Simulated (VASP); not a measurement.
Calculation: PBE GGA, VASP's PBE PAW potentials (set 64) (plane waves; VASP).

A VASP calculation is set up with these files.

KPOINTS:
```
Regular mesh
0
G
  1 1 1
```

File POSCAR:
```
C63
1
    7.1465551590     0.0000000000     0.0000000000
    0.0000000000     7.1465551590    -0.0000000000
   -0.0000000000    -0.0000000000     7.1465551590
C
63
Direct
  0.5000000000   0.0000000000   0.0000000000
  0.6250000000   0.1250000000   0.1250000000
  0.7500000000   0.2500000000   0.0000000000
  0.8750000000   0.3750000000   0.1250000000
  0.7500000000   0.0000000000   0.2500000000
  0.8750000000   0.1250000000   0.3750000000
  0.0000000000   0.0000000000   0.0000000000
  0.1250000000   0.1250000000   0.1250000000
  0.2500000000   0.2500000000   0.0000000000
  0.3788290000   0.3756840000   0.1202100000
  0.5000000000   0.5000000000   0.0000000000
  0.6280360000   0.6182140000   0.1251850000
  0.7500000000   0.7500000000   0.0000000000
  0.8750000000   0.8750000000   0.1250000000
  0.2500000000   0.0000000000   0.2500000000
  0.3797720000   0.1264790000   0.3743740000
  0.5028370000   0.2568930000   0.2519160000
  0.6182480000   0.3699480000   0.3770370000
  0.7430570000   0.4940040000   0.2509570000
  0.8773740000   0.6298700000   0.3715650000
  0.5000000000   0.0000000000   0.5000000000
  0.6319340000   0.1193940000   0.6291590000
  0.7440400000   0.2469460000   0.4941930000
  0.8807370000   0.3781180000   0.6289900000
  0.7500000000   0.0000000000   0.7500000000
  0.8750000000   0.1250000000   0.8750000000
  0.0000000000   0.5000000000   0.0000000000
  0.1250000000   0.6250000000   0.1250000000
  0.2500000000   0.7500000000   0.0000000000
  0.3750000000   0.8750000000   0.1250000000
  0.0000000000   0.2500000000   0.2500000000
  0.1259430000   0.3751500000   0.3750940000
  0.2494310000   0.5006130000   0.2510730000
  0.3684860000   0.6207720000   0.3716760000
  0.5020850000   0.7566970000   0.2530340000
  0.6276670000   0.8746850000   0.3769410000
  0.0000000000   0.0000000000   0.5000000000
  0.1250000000   0.1250000000   0.6250000000
  0.2433080000   0.2445530000   0.4964300000
  0.3799700000   0.3681400000   0.6197380000
  0.6220680000   0.6255590000   0.6195920000
  0.7540040000   0.7458220000   0.4991900000
  0.8750000000   0.8750000000   0.6250000000
  0.2500000000   0.0000000000   0.7500000000
  0.3750000000   0.1250000000   0.8750000000
  0.4990100000   0.2521380000   0.7493660000
  0.6306380000   0.3752740000   0.8811250000
  0.7498010000   0.4955530000   0.7454330000
  0.8750000000   0.6250000000   0.8750000000
  0.0000000000   0.7500000000   0.2500000000
  0.1250000000   0.8750000000   0.3750000000
  0.0000000000   0.5000000000   0.5000000000
  0.1243370000   0.6199080000   0.6186770000
  0.2432320000   0.7558750000   0.4964280000
  0.3710520000   0.8732460000   0.6240760000
  0.0000000000   0.2500000000   0.7500000000
  0.1250000000   0.3750000000   0.8750000000
  0.2499470000   0.4935250000   0.7433930000
  0.3686700000   0.6221000000   0.8686520000
  0.5058010000   0.7504930000   0.7502960000
  0.6250000000   0.8750000000   0.8750000000
  0.0000000000   0.7500000000   0.7500000000
  0.1250000000   0.8750000000   0.8750000000
```

INCAR:
```
# general
SYSTEM=C63
PREC  =Normal
ENCUT =400
LREAL =Auto
LASPH =.TRUE.
ISYM  =0

# electronic loop
EDIFF =1E-5
NELM  =100
NELMIN=4
ALGO  =Fast

# smearing
ISMEAR=0
SIGMA =0.05

# functional
GGA   =PE

# ions
IBRION=2
NSW   =60
ISIF  =2
EDIFFG=-0.03

# output
LWAVE =.TRUE.
LCHARG=.FALSE.
```

POTCAR, in this order: C (PBE.64 set). Program: vasp_gam.

The run wrote:

### OSZICAR
```
...
RMM:   2    -0.561592542282E+03   -0.14611E+00   -0.14227E+00   317   0.336E+00    0.255E+00
RMM:   3    -0.561557632106E+03    0.34910E-01   -0.23221E-01   325   0.119E+00    0.112E+00
RMM:   4    -0.561546615070E+03    0.11017E-01   -0.53542E-02   317   0.537E-01    0.844E-01
RMM:   5    -0.561545188481E+03    0.14266E-02   -0.23016E-02   320   0.321E-01    0.709E-01
RMM:   6    -0.561541552277E+03    0.36362E-02   -0.60763E-03   317   0.176E-01    0.140E-01
RMM:   7    -0.561541490781E+03    0.61496E-04   -0.16782E-03   321   0.911E-02    0.429E-02
RMM:   8    -0.561541516332E+03   -0.25551E-04   -0.34422E-04   337   0.388E-02    0.193E-02
RMM:   9    -0.561541515368E+03    0.96316E-06   -0.55101E-05   263   0.173E-02
   4 F= -.56154152E+03 E0= -.56154151E+03  d E =-.274746E+00
       N       E                     dE             d eps       ncg     rms          rms(c)
DAV:   1    -0.561575496868E+03   -0.33981E-01   -0.62442E+00   344   0.675E+00    0.507E-01
RMM:   2    -0.561586326304E+03   -0.10829E-01   -0.98583E-02   317   0.874E-01    0.779E-01
RMM:   3    -0.561582967944E+03    0.33584E-02   -0.17334E-02   327   0.319E-01    0.313E-01
RMM:   4    -0.561582228731E+03    0.73921E-03   -0.33571E-03   318   0.136E-01    0.232E-01
RMM:   5    -0.561582205942E+03    0.22789E-04   -0.14543E-03   317   0.801E-02    0.227E-01
RMM:   6    -0.561581858044E+03    0.34790E-03   -0.61292E-04   318   0.524E-02    0.444E-02
RMM:   7    -0.561581864534E+03   -0.64899E-05   -0.11433E-04   322   0.252E-02    0.100E-02
RMM:   8    -0.561581866008E+03   -0.14744E-05   -0.21153E-05   200   0.104E-02
   5 F= -.56158187E+03 E0= -.56158186E+03  d E =-.315096E+00
       N       E                     dE             d eps       ncg     rms          rms(c)
DAV:   1    -0.561598361121E+03   -0.16497E-01   -0.27550E+01   328   0.145E+01    0.993E-01
RMM:   2    -0.561639093212E+03   -0.40732E-01   -0.40392E-01   316   0.179E+00    0.143E+00
RMM:   3    -0.561629900699E+03    0.91925E-02   -0.65593E-02   324   0.654E-01    0.597E-01
RMM:   4    -0.561625996632E+03    0.39041E-02   -0.17159E-02   317   0.311E-01    0.259E-01
RMM:   5    -0.561628099183E+03   -0.21026E-02   -0.58437E-03   319   0.166E-01    0.525E-01
RMM:   6    -0.561625950766E+03    0.21484E-02   -0.16553E-03   317   0.884E-02    0.767E-02
RMM:   7    -0.561625983118E+03   -0.32352E-04   -0.62958E-04   318   0.524E-02    0.275E-02
RMM:   8    -0.561625990405E+03   -0.72863E-05   -0.11571E-04   306   0.229E-02    0.122E-02
RMM:   9    -0.561625990416E+03   -0.11203E-07   -0.24129E-05   209   0.111E-02
   6 F= -.56162599E+03 E0= -.56162599E+03  d E =-.441244E-01
       N       E                     dE             d eps       ncg     rms          rms(c)
DAV:   1    -0.561649342197E+03   -0.23352E-01   -0.40378E+00   328   0.553E+00    0.387E-01
RMM:   2    -0.561654753466E+03   -0.54113E-02   -0.59299E-02   316   0.685E-01    0.487E-01
RMM:   3    -0.561654040878E+03    0.71259E-03   -0.98789E-03   327   0.250E-01    0.246E-01
RMM:   4    -0.561653446972E+03    0.59391E-03   -0.21016E-03   316   0.110E-01    0.123E-01
RMM:   5    -0.561653771717E+03   -0.32475E-03   -0.87311E-04   318   0.635E-02    0.222E-01
RMM:   6    -0.561653390276E+03    0.38144E-03   -0.30192E-04   315   0.371E-02    0.306E-02
RMM:   7    -0.561653397037E+03   -0.67608E-05   -0.85027E-05   301   0.203E-02
   7 F= -.56165340E+03 E0= -.56165339E+03  d E =-.715310E-01
       N       E                     dE             d eps       ncg     rms          rms(c)
DAV:   1    -0.561661414292E+03   -0.80240E-02   -0.42705E+00   328   0.579E+00    0.371E-01
RMM:   2    -0.561665908862E+03   -0.44946E-02   -0.62433E-02   316   0.713E-01    0.254E-01
RMM:   3    -0.561667050392E+03   -0.11415E-02   -0.10469E-02   323   0.259E-01    0.334E-01
RMM:   4    -0.561666151698E+03    0.89869E-03   -0.21696E-03   316   0.110E-01    0.100E-01
RMM:   5    -0.561666212388E+03   -0.60690E-04   -0.63943E-04   320   0.588E-02    0.953E-02
RMM:   6    -0.561666164957E+03    0.47430E-04   -0.18439E-04   325   0.295E-02    0.434E-02
RMM:   7    -0.561666156444E+03    0.85135E-05   -0.37733E-05   224   0.146E-02
   8 F= -.56166616E+03 E0= -.56166615E+03  d E =-.127594E-01
       N       E                     dE             d eps       ncg     rms          rms(c)
DAV:   1    -0.561668010927E+03   -0.18460E-02   -0.33135E-01   352   0.161E+00    0.105E-01
RMM:   2    -0.561668343235E+03   -0.33231E-03   -0.47331E-03   316   0.196E-01    0.698E-02
RMM:   3    -0.561668431730E+03   -0.88495E-04   -0.81069E-04   322   0.715E-02    0.936E-02
RMM:   4    -0.561668361562E+03    0.70168E-04   -0.15720E-04   316   0.298E-02    0.301E-02
RMM:   5    -0.561668365195E+03   -0.36332E-05   -0.51983E-05   250   0.165E-02
   9 F= -.56166837E+03 E0= -.56166836E+03  d E =-.149682E-01
       N       E                     dE             d eps       ncg     rms          rms(c)
DAV:   1    -0.561670349704E+03   -0.19881E-02   -0.90973E-01   336   0.268E+00    0.210E-01
RMM:   2    -0.561672824174E+03   -0.24745E-02   -0.15582E-02   316   0.348E-01    0.444E-01
RMM:   3    -0.561671437804E+03    0.13864E-02   -0.25024E-03   321   0.128E-01    0.109E-01
RMM:   4    -0.561671332249E+03    0.10556E-03   -0.56434E-04   317   0.583E-02    0.616E-02
RMM:   5    -0.561671407102E+03   -0.74853E-04   -0.22589E-04   315   0.326E-02    0.107E-01
RMM:   6    -0.561671316988E+03    0.90113E-04   -0.72013E-05   280   0.187E-02    0.147E-02
RMM:   7    -0.561671318259E+03   -0.12703E-05   -0.23816E-05   204   0.104E-02
  10 F= -.56167132E+03 E0= -.56167131E+03  d E =-.295306E-02
       N       E                     dE             d eps       ncg     rms          rms(c)
DAV:   1    -0.561671620857E+03   -0.30387E-03   -0.57010E-02   336   0.671E-01    0.539E-02
RMM:   2    -0.561671786608E+03   -0.16575E-03   -0.99247E-04   316   0.875E-02    0.118E-01
RMM:   3    -0.561671687142E+03    0.99466E-04   -0.15879E-04   321   0.323E-02    0.276E-02
RMM:   4    -0.561671680377E+03    0.67649E-05   -0.34180E-05   220   0.145E-02
  11 F= -.56167168E+03 E0= -.56167168E+03  d E =-.331518E-02
       N       E                     dE             d eps       ncg     rms          rms(c)
DAV:   1    -0.561672632810E+03   -0.94567E-03   -0.23344E-01   336   0.135E+00    0.982E-02
RMM:   2    -0.561673091121E+03   -0.45831E-03   -0.35491E-03   316   0.166E-01    0.176E-01
RMM:   3    -0.561672903409E+03    0.18771E-03   -0.63527E-04   323   0.614E-02    0.552E-02
RMM:   4    -0.561672872022E+03    0.31387E-04   -0.13804E-04   316   0.281E-02    0.234E-02
RMM:   5    -0.561672877845E+03   -0.58227E-05   -0.49995E-05   249   0.157E-02
  12 F= -.56167288E+03 E0= -.56167287E+03  d E =-.119747E-02
       N       E                     dE             d eps       ncg     rms          rms(c)
DAV:   1    -0.561672872782E+03   -0.76004E-06   -0.87217E-05   272   0.151E-02    0.801E-03
RMM:   2    -0.561672872884E+03   -0.10178E-06   -0.39461E-06   176   0.532E-03    0.802E-03
RMM:   3    -0.561672872821E+03    0.63101E-07   -0.11398E-06   159   0.251E-03    0.644E-03
RMM:   4    -0.561672872624E+03    0.19641E-06   -0.49401E-07    97   0.188E-03
  13 F= -.56167287E+03 E0= -.56167287E+03  d E =-.119225E-02
       N       E                     dE             d eps       ncg     rms          rms(c)
DAV:   1    -0.561673294709E+03   -0.42189E-03   -0.11398E-01   328   0.937E-01    0.622E-02
RMM:   2    -0.561673412957E+03   -0.11825E-03   -0.14737E-03   317   0.107E-01    0.733E-02
RMM:   3    -0.561673414460E+03   -0.15029E-05   -0.31943E-04   329   0.403E-02    0.464E-02
RMM:   4    -0.561673394278E+03    0.20181E-04   -0.64494E-05   284   0.189E-02    0.153E-02
RMM:   5    -0.561673399337E+03   -0.50582E-05   -0.19435E-05   197   0.971E-03
  14 F= -.56167340E+03 E0= -.56167339E+03  d E =-.526712E-03
```

OUTCAR:
```
------------------------ aborting loop because EDIFF is reached ----------------------------------------
  FORCE on cell =-STRESS in cart. coord.  units (eV):
  Direction    XX          YY          ZZ          XY          YZ          ZX
  --------------------------------------------------------------------------------------
  Total      -10.8873224     10.1306495    -10.8935068      0.0018748     -0.0311797      0.1577905
  in kB      -47.7904828     44.4690267    -47.8176293      0.0082294     -0.1368648      0.6926300
  external PRESSURE =     -17.0463618 kB  Pullay stress =       0.0000000 kB
  volume of cell :      365.00
      direct lattice vectors                 reciprocal lattice vectors
     7.146555159  0.000000000  0.000000000     0.139927556  0.000000000  0.000000000
     0.000000000  7.146555159  0.000000000     0.000000000  0.139927556  0.000000000
     0.000000000  0.000000000  7.146555159     0.000000000  0.000000000  0.139927556
 POSITION                                       TOTAL-FORCE (eV/Angst)
 -----------------------------------------------------------------------------------
      3.57336      7.14337      7.14236        -0.006929     -0.015739     -0.004192
      4.47005      0.88122      0.87677        -0.005875     -0.002914      0.002246
      5.35662      1.78750      7.13775         0.002795      0.001827     -0.010692
      6.25174      2.67041      0.89101        -0.001600     -0.001889      0.000219
      5.36361      7.14303      1.77864         0.003023     -0.008984      0.005796
      6.26575      0.88125      2.67232        -0.003776     -0.002822      0.002563
      7.14642      7.14273      7.14243         0.002971     -0.003136     -0.000498
      0.89306      0.89341      0.88922         0.018553      0.006623      0.015099
      1.78995      1.78741      0.00093         0.009157     -0.002609     -0.002672
      2.68992      2.68182      0.90089         0.009293      0.001590     -0.000467
      3.57335      3.56896      7.14256         0.000941      0.001709     -0.004919
      4.45594      4.45647      0.90159        -0.003881      0.004958     -0.006497
      5.35652      5.35108      0.00166         0.001042      0.005485      0.000195
      6.25303      6.24561      0.88962        -0.021236      0.001226      0.013802
      1.78199      7.14234      1.77801         0.009975      0.004789      0.006693
      2.67766      0.87895      2.67373         0.019345     -0.001528      0.013906
      3.57730      1.77242      1.79047        -0.002446      0.010705      0.001481
      4.51250      2.56403      2.63050         0.004070      0.007782     -0.022501
      5.32045      3.56743      1.82216         0.003629     -0.003569     -0.000116
      6.24096      4.45636      2.68665         0.001727      0.017759      0.000783
      3.57329      7.14212      3.56909        -0.005107      0.001254     -0.004004
      4.46862      0.87884      4.46420        -0.005890     -0.001808     -0.000677
      5.35200      1.77238      3.56518         0.010423      0.005902      0.004119
      6.24174      2.68189      4.45265        -0.005787     -0.001976     -0.009712
      5.36461      7.14225      5.36007        -0.008781      0.002185     -0.006071
      6.25346      0.89344      6.24918        -0.017377      0.003404     -0.007846
      0.00010      3.56926      7.14260        -0.004819      0.007966     -0.005849
      0.89383      4.46869      0.89008         0.016515      0.008695      0.007478
      1.78976      5.35133      7.13653         0.009011     -0.000702      0.011135
      2.67611      6.25848      0.87572         0.012882     -0.009316      0.006457
      0.00520      1.78782      1.78599        -0.005043     -0.007829      0.000853
      0.90492      2.68209      2.68611         0.007245      0.000081      0.000041
      1.82451      3.57161      1.82034         0.003199      0.001110      0.009562
      2.63064      4.57577      2.62624         0.021166     -0.019329      0.008710
      3.56812      5.36627      1.78974        -0.001613      0.000903     -0.002630
      4.46809      6.25880      2.67446        -0.009100      0.006346      0.002083
      7.14653      7.14329      3.56874         0.001242     -0.013715      0.007000
      0.88082      0.88104      4.46553         0.005570     -0.001014      0.003025
      1.79462      1.77260      3.57337        -0.008602      0.000385      0.000049
      2.63422      2.56399      4.50820         0.006332      0.004785      0.018022
      4.51610      4.57516      4.51196        -0.018900      0.006657     -0.014666
      5.35236      5.36620      3.57433         0.009174     -0.011693     -0.008234
      6.26673      6.25813      4.46571        -0.012677      0.002977      0.005775
      1.78276      7.14258      5.35941         0.003385      0.000304     -0.006581
      2.67653      0.88093      6.26135         0.014467      0.005110     -0.000834
      3.56964      1.77234      5.34777        -0.021812      0.005511      0.002261
      4.45695      2.68196      6.23746        -0.015116     -0.004246      0.002994
      5.32211      3.57145      5.31804         0.004664     -0.000411     -0.002550
      6.25278      4.46894      6.24843        -0.015287     -0.004031     -0.003038
      7.14085      5.35144      1.78612        -0.002611     -0.008964     -0.000627
      0.88009      6.25812      2.67223         0.004342      0.000220      0.000507
      7.14635      3.56909      3.56919         0.007963     -0.001749      0.004000
      0.90578      4.45623      4.45186        -0.009140      0.012085     -0.006132
      1.79417      5.36566      3.56355        -0.007180      0.010793      0.025925
      2.67866      6.25862      4.46390        -0.000022      0.001126     -0.002974
      7.14183      1.78763      5.35256        -0.005616     -0.007378     -0.006900
      0.89503      2.67020      6.24783         0.001953     -0.000145     -0.006653
      1.82634      3.56712      5.31650        -0.005145     -0.005329      0.002476
      2.69088      4.45637      6.23703        -0.005386      0.010218      0.003065
      3.57850      5.36620      5.34875        -0.009011     -0.017431     -0.009451
      4.47030      6.25799      6.26241         0.000549      0.005047     -0.008908
      0.00564      5.35141      5.35232         0.006399     -0.003837     -0.002888
      0.89354      6.24570      6.24889         0.012762     -0.003423     -0.018539
 -----------------------------------------------------------------------------------
    total drift:                               -0.006530     -0.044846     -0.020555
  FREE ENERGIE OF THE ION-ELECTRON SYSTEM (eV)
  ---------------------------------------------------
  free  energy   TOTEN  =      -561.6733993366 eV

  energy  without entropy=     -561.6733861195  energy(sigma->0) =     -561.67339273

 reached required accuracy - stopping structural energy minimisation
```
(Selected blocks of OUTCAR.)

CONTCAR:
```
C63
   1.00000000000000
     7.1465551590000000    0.0000000000000000    0.0000000000000000
     0.0000000000000000    7.1465551590000000    0.0000000000000000
     0.0000000000000000    0.0000000000000000    7.1465551590000000
  C
    63
Direct
     0.5000121676350043    0.9995538377765244    0.9994124377623577
     0.6254836163965742    0.1233068424730384    0.1226845151481981
     0.7495387745622086    0.2501198768914698    0.9987684045065544
     0.8747902149399841    0.3736644702533214    0.1246768119602800
     0.7505167490330300    0.9995063145347690    0.2488813150395560
     0.8767515674919266    0.1233105558512960    0.3739316366498143
     0.9999817498294014    0.9994645085496592    0.9994223614712536
     0.1249637525052097    0.1250132865949203    0.1244264723236397
     0.2504636792142891    0.2501076742860039    0.0001294716368380
     0.3763933934652779    0.3752602688263200    0.1260593622058322
     0.5000100384917703    0.4993964211991292    0.9994411852278775
     0.6235088288576396    0.6235824039739315    0.1261573550261492
     0.7495242531051566    0.7487632100131500    0.0002317980554301
     0.8749711711817343    0.8739335502314975    0.1244822814768529
     0.2493491159108422    0.9994106767811671    0.2487930113392830
     0.3746782709745202    0.1229899190188945    0.3741287230703200
     0.5005625313033709    0.2480098585829753    0.2505365487640751
     0.6314231604114517    0.3587785936367058    0.3680789299050425
     0.7444782033851713    0.4991813501855239    0.2549708907947060
     0.8732824601235463    0.6235678444850449    0.3759357126273026
     0.5000015168996929    0.9993798554751522    0.4994143042700608
     0.6252825377956127    0.1229735200454005    0.6246644034813805
     0.7488918932100097    0.2480048625556458    0.4988667384372583
     0.8733915394539646    0.3752697281972671    0.6230488837381271
     0.7506563132947914    0.9993970002703728    0.7500216130198173
     0.8750315387675647    0.1250172225719756    0.8744320266857626
     0.0000142631235186    0.4994374109490639    0.9994469801363697
     0.1250708588501779    0.6252934038735685    0.1245461214876660
     0.2504363070904254    0.7487983306486561    0.9985977772552495
     0.3744619886328845    0.8757340537752641    0.1225379901324616
     0.0007279993138128    0.2501657430398734    0.2499089669491779
     0.1266236544495122    0.3752977122210329    0.3758609191260587
     0.2552991006693799    0.4997670396439968    0.2547158762590835
     0.3680995065363507    0.6402764663635325    0.3674833115185842
     0.4992787013310827    0.7508886490028079    0.2504346235505781
     0.6252091221175874    0.8757785406839617    0.3742306910158886
     0.9999967220322955    0.9995437681599615    0.4993644750037265
     0.1232511218394357    0.1232821016637963    0.6248505574341371
     0.2511160974639892    0.2480353586074378    0.5000125515542622
     0.3685993079789317    0.3587724020504067    0.6308216589501638
     0.6319269275224438    0.6401913801665540    0.6313475342065418
     0.7489426910934168    0.7508788828631332    0.5001476065073214
     0.8768886392513009    0.8756853787712580    0.6248765027898403
     0.2494572177827804    0.9994439660455122    0.7499296366820501
     0.3745209579393355    0.1232667430655594    0.8761351588958631
     0.4994914287982002    0.2479992113496057    0.7482997884736097
     0.6236496209603144    0.3752807557014933    0.8727922404587923
     0.7447102858276287    0.4997445911097261    0.7441407606894239
     0.8749364891904158    0.6253278852559996    0.8743274487046251
     0.9992016293844336    0.7488143490416974    0.2499269984800125
     0.1231483792324714    0.8756840631138039    0.3739189326552768
     0.9999709375443701    0.4994138565471578    0.4994278320406299
     0.1267432447978716    0.6235488612814295    0.6229376768760841
     0.2510535763416724    0.7508041715744918    0.4986384912996296
     0.3748184363396191    0.8757529269475514    0.6246219551632755
     0.9993388857639831    0.2501383932951135    0.7489701892398445
     0.1252388391416250    0.3736347802498982    0.8742441902157121
     0.2555554826062790    0.4991386493410578    0.7439248408647506
     0.3765277215476892    0.6235684226709250    0.8727329024263977
     0.5007311809332367    0.7508796692111215    0.7484377824834155
     0.6255176300499999    0.8756656911530764    0.8762838453426298
     0.0007886946780209    0.7488102594845303    0.7489366322775411
     0.1250313136037668    0.8739454778147994    0.8743913582295464
```

At this cut-off the stress carries a Pulay error, which pulls relaxed volumes low. The supercell is sampled at Γ alone, which is coarse: total energies, pressure and levels can be off, energies of defects by several tenths of an eV.

The cell is a supercell with a defect, built from C (diamond): vac_C. The run is not spin-polarised, so no state with unpaired spins was tried.
